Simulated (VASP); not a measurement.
# HfRh3 (Pm-3m) in VASP: notebook, part 3 of 3

VASP 6.6.1. The steps go on from the part before.

**4. Single point, PBEsol**

This run uses another cell than the first one, of 14.78 Å³/atom.

INCAR

```
  PREC = Accurate
  ENCUT = 520
  EDIFF = 1E-7
  ISMEAR = -1
  SIGMA = 0.1
  LREAL = False
  LASPH = True
  NELM = 60
  ALGO = Normal
  ISIF = 2
  LWAVE = False
  LCHARG = False
  GGA = PS
  NBANDS = 36
```

KPOINTS

```
Automatic mesh
0
Gamma
  11 11 11
```

POSCAR

```
HfRh3
1.0
    3.8958182449      0.0000000000      0.0000000000
    0.0000000000      3.8958182449      0.0000000000
    0.0000000000      0.0000000000      3.8958182449
Hf Rh
1 3
Direct
    0.0000000000      0.0000000000      0.0000000000
    0.0000000000      0.5000000000      0.5000000000
    0.5000000000      0.0000000000      0.5000000000
    0.5000000000      0.5000000000      0.0000000000
```

Potentials or basis: VASP PAW PBE potentials, release 64 (Hf_pv, Rh_pv).

Launch:

```bash
> cat potpaw_PBE.64/Hf_pv/POTCAR potpaw_PBE.64/Rh_pv/POTCAR > POTCAR
> mpirun -np 1 vasp_std > vasp.out
```

OUTCAR:

```text
PREC = Accurate
   ENCUT = 520
   EDIFF = 1E-7
   ISMEAR = -1
   LREAL = False
   LASPH = True
   NELM = 60
   ISIF = 2
   GGA = PS

 ion  position               nearest neighbor table
   1  0.000  0.000  0.000-   2 2.75   3 2.75   4 2.75   2 2.75   3 2.75   2 2.75   4 2.75   2 2.75
                             3 2.75   4 2.75   3 2.75   4 2.75
   2  0.000  0.500  0.500-   1 2.75   3 2.75   4 2.75   1 2.75   4 2.75   1 2.75   3 2.75   1 2.75
                             3 2.75   4 2.75   4 2.75   3 2.75
   3  0.500  0.000  0.500-   1 2.75   2 2.75   4 2.75   1 2.75   4 2.75   2 2.75   4 2.75   4 2.75
                             1 2.75   2 2.75   1 2.75   2 2.75
   4  0.500  0.500  0.000-   1 2.75   2 2.75   3 2.75   2 2.75   3 2.75   1 2.75   3 2.75   3 2.75
                             1 2.75   2 2.75   2 2.75   1 2.75

  LATTYP: Found a simple cubic cell.
 ALAT       =     3.8958182449

  Lattice vectors:

 A1 = (   3.8958182449,   0.0000000000,   0.0000000000)
 A2 = (   0.0000000000,   3.8958182449,   0.0000000000)
 A3 = (   0.0000000000,   0.0000000000,   3.8958182449)

Analysis of symmetry for initial positions (statically):
=====================================================================
 Subroutine PRICEL returns:
 Original cell was already a primitive cell.

 Routine SETGRP: Setting up the symmetry group for a
 simple cubic supercell.

 Subroutine GETGRP returns: Found 48 space group operations
 (whereof 48 operations were pure point group operations)
 out of a pool of 48 trial point group operations.

The static configuration has the point symmetry O_h .

Analysis of symmetry for dynamics (positions and initial velocities):
=====================================================================
 Subroutine PRICEL returns:
 Original cell was already a primitive cell.

 Routine SETGRP: Setting up the symmetry group for a
 simple cubic supercell.

 Subroutine GETGRP returns: Found 48 space group operations
 (whereof 48 operations were pure point group operations)
 out of a pool of 48 trial point group operations.

The dynamic configuration has the point symmetry O_h .

 Subroutine INISYM returns: Found 48 space group operations
 (whereof 48 operations are pure point group operations),
 and found     1 'primitive' translations

----------------------------------------------------------------------------------------

                                     Primitive cell

  volume of cell :      59.1284

  direct lattice vectors                    reciprocal lattice vectors
     3.895818245  0.000000000  0.000000000     0.256685486  0.000000000  0.000000000
     0.000000000  3.895818245  0.000000000     0.000000000  0.256685486  0.000000000
     0.000000000  0.000000000  3.895818245     0.000000000  0.000000000  0.256685486

  length of vectors
     3.895818245  3.895818245  3.895818245     0.256685486  0.256685486  0.256685486

  position of ions in fractional coordinates (direct lattice)
     0.000000000  0.000000000  0.000000000
     0.000000000  0.500000000  0.500000000
     0.500000000  0.000000000  0.500000000
     0.500000000  0.500000000  0.000000000

  ion indices of the primitive-cell ions
   primitive index   ion index
                 1           1
                 2           2
                 3           3
[... 25 lines left out ...]

 Found     56 irreducible k-points:

 Following reciprocal coordinates:
            Coordinates               Weight
  0.000000  0.000000  0.000000      1.000000
  0.090909  0.000000  0.000000      6.000000
  0.181818  0.000000  0.000000      6.000000
  0.272727  0.000000  0.000000      6.000000
  0.363636  0.000000  0.000000      6.000000
  0.454545  0.000000  0.000000      6.000000
[... 16 lines left out ...]
  0.181818  0.090909  0.090909     24.000000
  0.272727  0.090909  0.090909     24.000000
 [... further k-points ...]
   k-points           NKPTS =     56   k-points in BZ     NKDIM =     56   number of bands    NBANDS=     36
   number of dos      NEDOS =    301   number of ions     NIONS =      4
   total plane-waves  NPLWV =  27000
   dimension x,y,z NGX =    30 NGY =   30 NGZ =   30
   dimension x,y,z NGXF=    60 NGYF=   60 NGZF=   60
   ions per type =               1   3
   NGX,Y,Z   is equivalent  to a cutoff of  12.80, 12.80, 12.80 a.u.
   NGXF,Y,Z  is equivalent  to a cutoff of  25.60, 25.60, 25.60 a.u.
 SYSTEM =  unknown system
   PREC   = accura    normal or accurate (medium, high low for compatibility)
   ISTART =      0    job   : 0-new  1-cont  2-samecut
   ICHARG =      2    charge: 1-file 2-atom 10-const
   ISPIN  =      1    spin polarized calculation?
   LNONCOLLINEAR =      F non collinear calculations
   LSORBIT =      F    spin-orbit coupling
   LASPH  =      T    aspherical Exc in radial PAW
   ENCUT  =  520.0 eV  38.22 Ry    6.18 a.u.   7.24  7.24  7.24*2*pi/ulx,y,z
   NELM   =     60;   NELMIN=  2; NELMDL= -5     # of ELM steps
   EDIFF  = 0.1E-06   stopping-criterion for ELM
   LREAL  =      F    real-space projection
   EDIFFG = 0.1E-05   stopping-criterion for IOM
   NSW    =      0    number of steps for IOM
   IBRION =     -1    ionic relax: 0-MD 1-quasi-New 2-CG
   NFREE  =      0    steps in history (QN), initial steepest desc. (CG)
   ISIF   =      2    stress and relaxation
   ISYM   =      2    0-nonsym 1-usesym 2-fastsym
   POTIM  = 0.5000    time-step for ionic-motion
   TEBEG  =    0.0;   TEEND  =   0.0 temperature during run
   PSTRESS=    0.0 pullay stress
   NELECT =      55.0000    total number of electrons
   NUPDOWN=      -1.0000    fix difference up-down
   EMIN   =  10.00;   EMAX   =-10.00  energy-range for DOS
   EFERMI =   0.00;   METHOD = LEGACY
   ISMEAR =    -1;   SIGMA  =   0.10  broadening in eV -4-tet -1-fermi 0-gaus
   EFERMI_NEDOS =   21; number of points for ismear=-14 and -15
   IALGO  =     38    algorithm
   IMIX   =      4    mixing-type and parameters
     AMIX     =   0.40;   BMIX     =  1.00
     AMIX_MAG =   1.60;   BMIX_MAG =  1.00
  volume/ion in A,a.u.               =      14.78        99.75
  Fermi-wavevector in a.u.,A,eV,Ry     =   1.598075  3.019923 34.747134  2.553842
  Thomas-Fermi vector in A             =   2.695581
   LORBIT       =      0    0 simple, 1 ext, 2 COOP (PROOUT), +10 PAW based schemes
   GGA     = PS    functional components
   LHFCALC =     F    Hartree Fock is set to
   AEXX    =    0.0000 exact exchange contribution
   IVDW    =     0    specifies the selected vdW correction
   LEPSILON=     F    determine dielectric tensor
   LRPA    =     F    only Hartree local field effects (RPA)
 non-spin polarized calculation
  energy-cutoff  :      520.00
  volume of cell :       59.13
 maximum number of plane-waves:      1612
 NGX is ok and might be reduce to    30
   NGX = 15   NGY = 15   NGZ = 15

 number of electron      55.0000022 magnetization

 Free energy of the ion-electron system (eV)
  ---------------------------------------------------
  ext. energy  EPLUGINS =         0.00000000
  ---------------------------------------------------
  free energy    TOTEN  =       -37.99866752 eV

  energy without entropy =      -37.88097356  energy(sigma->0) =      -37.93982054

 E-fermi :   9.7127     XC(G=0): -13.6777

 val. band max:        9.7002872217   @ k =   0.4545   0.4545   0.3636
 cond. band min:       9.7269736892   @ k =   0.3636   0.0000   0.0000
 fundamental gap:      0.0266864676
 Fermi energy:         9.7127480295

 k-point     1 :       0.0000    0.0000    0.0000
  band No.  band energies     occupation
      1     -36.5714      2.00000
      2     -36.5714      2.00000
      3     -36.5714      2.00000
      4     -36.3461      2.00000
      5     -36.3461      2.00000
      6     -36.3461      2.00000
[... 925 lines left out ...]
     35      17.6272      0.00000
     36      17.7372      0.00000

 [... further k-points ...]

------------------------ aborting loop because EDIFF is reached ----------------------------------------

  FORCE on cell =-STRESS in cart. coord.  units (eV):
  Direction    XX          YY          ZZ          XY          YZ          ZX
  --------------------------------------------------------------------------------------
  -------------------------------------------------------------------------------------
  Total       -0.3651288     -0.3651288     -0.3651288     -0.0000000      0.0000000     -0.0000000
  in kB       -9.8937437     -9.8937437     -9.8937437     -0.0000000      0.0000000     -0.0000000
  external PRESSURE =      -9.8937437 kB  Pullay stress =       0.0000000 kB

 VOLUME and BASIS-vectors are now :
 -----------------------------------------------------------------------------
  energy-cutoff  :      520.00
  volume of cell :       59.13
      direct lattice vectors                 reciprocal lattice vectors
     3.895818245  0.000000000  0.000000000     0.256685486  0.000000000  0.000000000
     0.000000000  3.895818245  0.000000000     0.000000000  0.256685486  0.000000000
     0.000000000  0.000000000  3.895818245     0.000000000  0.000000000  0.256685486

 POSITION                                       TOTAL-FORCE (eV/Angst)
 -----------------------------------------------------------------------------------
      0.00000      0.00000      0.00000         0.000000      0.000000      0.000000
      0.00000      1.94791      1.94791         0.000000      0.000000      0.000000
      1.94791      0.00000      1.94791         0.000000      0.000000      0.000000
      1.94791      1.94791      0.00000         0.000000      0.000000      0.000000
 -----------------------------------------------------------------------------------
    total drift:                                0.000000      0.000000     -0.000000

  FREE ENERGIE OF THE ION-ELECTRON SYSTEM (eV)
  ---------------------------------------------------
  free  energy   TOTEN  =       -37.9986675216 eV

  energy  without entropy=      -37.8809735551  energy(sigma->0) =      -37.93982054
```

OSZICAR:

```text
N       E                     dE             d eps       ncg     rms          rms(c)
DAV:   1     0.607956513472E+03    0.60796E+03   -0.32880E+04  4048   0.168E+03
DAV:   2    -0.172048158771E+02   -0.62516E+03   -0.60926E+03  4244   0.524E+02
DAV:   3    -0.398525152203E+02   -0.22648E+02   -0.22076E+02  4496   0.102E+02
DAV:   4    -0.401506047247E+02   -0.29809E+00   -0.29764E+00  4292   0.114E+01
DAV:   5    -0.401545409125E+02   -0.39362E-02   -0.39361E-02  4352   0.133E+00    0.669E+01
DAV:   6    -0.385340056886E+02    0.16205E+01   -0.83250E+00  4224   0.198E+01    0.284E+01
DAV:   7    -0.385022967950E+02    0.31709E-01   -0.43215E+00  4264   0.116E+01    0.233E+01
DAV:   8    -0.380052650622E+02    0.49703E+00   -0.19376E+00  4396   0.894E+00    0.432E+00
DAV:   9    -0.380000658098E+02    0.51993E-02   -0.54402E-02  4324   0.167E+00    0.289E+00
DAV:  10    -0.379986859137E+02    0.13799E-02   -0.33336E-03  4140   0.289E-01    0.249E-01
DAV:  11    -0.379986820668E+02    0.38469E-05   -0.24744E-04  4200   0.887E-02    0.897E-02
DAV:  12    -0.379986675930E+02    0.14474E-04   -0.35895E-05  4192   0.317E-02    0.128E-02
DAV:  13    -0.379986677943E+02   -0.20136E-06   -0.32224E-06  4580   0.107E-02    0.672E-03
DAV:  14    -0.379986674968E+02    0.29758E-06   -0.33581E-07  3648   0.364E-03    0.239E-03
DAV:  15    -0.379986675216E+02   -0.24790E-07   -0.32607E-08  2112   0.117E-03
   1 F= -.37998668E+02 E0= -.37939821E+02  d E =-.117694E+00
```

It took 1.8 min on 1 thread of Intel Xeon Platinum 8375C at 2.90GHz (Ice Lake), shared host; peak memory 0.23 GiB.

What came out:

```
Free energy            : -37.9987 eV
Pressure               : -1.0 GPa
Band gap on the k mesh : zero (an odd number of electrons rules out a gap without spin polarisation)
```

Caveat: the PAW data sets were made with another functional, which shifts forces and pressure a little; spin-orbit coupling is left out, which moves the levels of the heavy elements.

**5. Single point, PBEsol**

This run uses another cell than the first one, of 14.93 Å³/atom.

INCAR

```
  ALGO = Normal
  EDIFF = 1E-6
  ENCUT = 520
  GGA = PS
  ISIF = 2
  ISMEAR = -1
  LASPH = True
  LCHARG = False
  LREAL = False
  LWAVE = False
  NBANDS = 36
  NELM = 100
  PREC = Accurate
  SIGMA = 0.1
```

KPOINTS

```
k-points
0
Gamma
  11 11 11
```

POSCAR

```
HfRh3
1.0
    3.9087612578      0.0000000000      0.0000000000
    0.0000000000      3.9087612578      0.0000000000
    0.0000000000      0.0000000000      3.9087612578
Hf Rh
1 3
Direct
    0.0000000000      0.0000000000      0.0000000000
    0.0000000000      0.5000000000      0.5000000000
    0.5000000000      0.0000000000      0.5000000000
    0.5000000000      0.5000000000      0.0000000000
```

Potentials or basis: VASP PAW PBE potentials, release 64 (Hf_pv, Rh_pv).

Launch:

```bash
> cat potpaw_PBE.64/Hf_pv/POTCAR potpaw_PBE.64/Rh_pv/POTCAR > POTCAR
> mpirun -np 1 vasp_std > vasp.out
```

OUTCAR:

```text
EDIFF = 1E-6
   ENCUT = 520
   GGA = PS
   ISIF = 2
   ISMEAR = -1
   LASPH = True
   LREAL = False
   NELM = 100
   PREC = Accurate

 ion  position               nearest neighbor table
   1  0.000  0.000  0.000-   2 2.76   3 2.76   4 2.76   2 2.76   3 2.76   2 2.76   4 2.76   2 2.76
                             3 2.76   4 2.76   3 2.76   4 2.76
   2  0.000  0.500  0.500-   1 2.76   3 2.76   4 2.76   1 2.76   4 2.76   1 2.76   3 2.76   1 2.76
                             3 2.76   4 2.76   4 2.76   3 2.76
   3  0.500  0.000  0.500-   1 2.76   2 2.76   4 2.76   1 2.76   4 2.76   2 2.76   4 2.76   4 2.76
                             1 2.76   2 2.76   1 2.76   2 2.76
   4  0.500  0.500  0.000-   1 2.76   2 2.76   3 2.76   2 2.76   3 2.76   1 2.76   3 2.76   3 2.76
                             1 2.76   2 2.76   2 2.76   1 2.76

  LATTYP: Found a simple cubic cell.
 ALAT       =     3.9087612578

  Lattice vectors:

 A1 = (   3.9087612578,   0.0000000000,   0.0000000000)
 A2 = (   0.0000000000,   3.9087612578,   0.0000000000)
 A3 = (   0.0000000000,   0.0000000000,   3.9087612578)

Analysis of symmetry for initial positions (statically):
=====================================================================
 Subroutine PRICEL returns:
[... 178 lines left out ...]
 cond. band min:       9.5823129899   @ k =   0.3636   0.0000   0.0000
 fundamental gap:      0.0194893034
 Fermi energy:         9.5702687489

 k-point     1 :       0.0000    0.0000    0.0000
  band No.  band energies     occupation
      1     -36.6872      2.00000
      2     -36.6872      2.00000
      3     -36.6872      2.00000
      4     -36.4699      2.00000
      5     -36.4699      2.00000
      6     -36.4699      2.00000
[... 925 lines left out ...]
     35      17.4017      0.00000
     36      17.5123      0.00000

 [... further k-points ...]

------------------------ aborting loop because EDIFF is reached ----------------------------------------

  FORCE on cell =-STRESS in cart. coord.  units (eV):
  Direction    XX          YY          ZZ          XY          YZ          ZX
  --------------------------------------------------------------------------------------
  -------------------------------------------------------------------------------------
  Total       -1.2526190     -1.2526190     -1.2526190     -0.0000000     -0.0000000     -0.0000000
  in kB      -33.6056372    -33.6056372    -33.6056372     -0.0000000     -0.0000000     -0.0000000
  external PRESSURE =     -33.6056372 kB  Pullay stress =       0.0000000 kB

 VOLUME and BASIS-vectors are now :
 -----------------------------------------------------------------------------
  energy-cutoff  :      520.00
  volume of cell :       59.72
      direct lattice vectors                 reciprocal lattice vectors
     3.908761258  0.000000000  0.000000000     0.255835528  0.000000000  0.000000000
     0.000000000  3.908761258  0.000000000     0.000000000  0.255835528  0.000000000
     0.000000000  0.000000000  3.908761258     0.000000000  0.000000000  0.255835528

 POSITION                                       TOTAL-FORCE (eV/Angst)
 -----------------------------------------------------------------------------------
      0.00000      0.00000      0.00000         0.000000      0.000000      0.000000
      0.00000      1.95438      1.95438         0.000000      0.000000      0.000000
      1.95438      0.00000      1.95438         0.000000      0.000000      0.000000
      1.95438      1.95438      0.00000         0.000000      0.000000      0.000000
 -----------------------------------------------------------------------------------
    total drift:                                0.000000      0.000000     -0.000000

  FREE ENERGIE OF THE ION-ELECTRON SYSTEM (eV)
  ---------------------------------------------------
  free  energy   TOTEN  =       -37.9910045944 eV

  energy  without entropy=      -37.8717105559  energy(sigma->0) =      -37.93135758
```

stdout:

```text
POSCAR found type information on POSCAR HfRh
 POSCAR found :  2 types and       4 ions
 scaLAPACK will be used
 -----------------------------------------------------------------------------
|                                                                             |
|                                                                             |
|     You enforced a specific xc type in the INCAR file but a different       |
|     I HOPE YOU KNOW WHAT YOU ARE DOING!                                     |
|                                                                             |
 -----------------------------------------------------------------------------

 LDA part: xc-table for (Slater+PW92), standard interpolation
 POSCAR, INCAR and KPOINTS ok, starting setup
 FFT: planning ... GRIDC
 FFT: planning ... GRID_SOFT
 FFT: planning ... GRID
 WAVECAR not read
 entering main loop
```

Wall time 1.8 min (1 thread of Intel Xeon Platinum 8375C at 2.90GHz (Ice Lake), shared host); peak memory 0.23 GiB.

What came out:

```
Free energy            : -37.9910 eV
Pressure               : -3.4 GPa
Band gap on the k mesh : zero (an odd number of electrons rules out a gap without spin polarisation)
```

Caveat: the cell stands under tension; the PAW data sets were made with another functional, which shifts forces and pressure a little; spin-orbit coupling is left out, which moves the levels of the heavy elements.

**6. Summary**

```tsv
cell	gap on the mesh (eV)	pressure (GPa)
a = 3.883 Å, 4 atoms	none	1.5
a = 3.896 Å, 4 atoms	none	-1.0
a = 3.909 Å, 4 atoms	none	-3.4
```

Alike in all rows: task single point; level PBEsol; potentials or basis VASP PAW PBE potentials, release 64 (Hf_pv, Rh_pv); no spin polarisation; k mesh 11 × 11 × 11; cutoff (eV) 520; smearing fermi-dirac 0.1 eV.

Caveats: the PAW data sets were made with another functional, which shifts forces and pressure a little; spin-orbit coupling is left out, which moves the levels of the heavy elements; the cell stands under tension (at least some runs).

Absolute energies hang on the potentials; compare differences alone.

The gap in the log of VASP goes by the Fermi energy; the results here count the filled bands.